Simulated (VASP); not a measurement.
Level of the run: PBEsol GGA, VASP's PBE PAW potentials (set 64) (plane waves; VASP 6.6.1).

The input files of a VASP run:

File KPOINTS:
```
K-points
0
gamma
 3 3 2
0 0 0
```

INCAR:
```
SYSTEM = Na2PdC2
PREC = Accurate
ENCUT = 400
EDIFF = 1E-6
NELM = 100
ALGO = Normal
LREAL = .FALSE.
LASPH = .TRUE.
ISMEAR = 0
SIGMA = 0.01
GGA = PS
LMAXMIX = 4
LWAVE = .FALSE.
LCHARG = .FALSE.
ISIF = 2
```

**POSCAR**
```
Na2PdC2
1.0
  4.4466750000   0.0000000000   0.0000000000
 -2.2233370000   3.8509330000   0.0000000000
  0.0000000000   0.0000000000   5.2063960000
Na Pd C
2 1 2
Cart
 -0.0000018900   2.5672899503   3.7491257596
  2.2233398900   1.2836430497   1.4572702404
  0.0000000000   0.0000000000   0.0000000000
  0.0000000000   0.0000000000   3.2283820317
  0.0000000000   0.0000000000   1.9780139683
```

POTCAR, in this order: Na_pv Pd C (PBE.64 set). Program: vasp_std.

Problem. What will the output report for the number of irreducible k-points (NKPTS), largest plane-wave count, number of space-group operations, FFT grid (NGX, NGY, NGZ)?

Solution. 
The number of irreducible k-points (NKPTS) comes out as 6. The largest plane-wave count is 1648 and the number of space-group operations comes out as 12. The FFT grid (NGX, NGY, NGZ) is 30 × 30 × 36.

The structure comes from a computed database's Na2PdC2 entry (P-3m1); how it stands against other phases isn't given here. The cell was not relaxed at this level. The k-mesh is coarse (spacing up to 0.60 per Å, 2π included), so energies from this run may not be converged in it; the counts above are set by the inputs. The run is one of a series of settings (KPOINTS 3×3×2 Γ-centred mesh against the base run), some of them coarse on purpose.
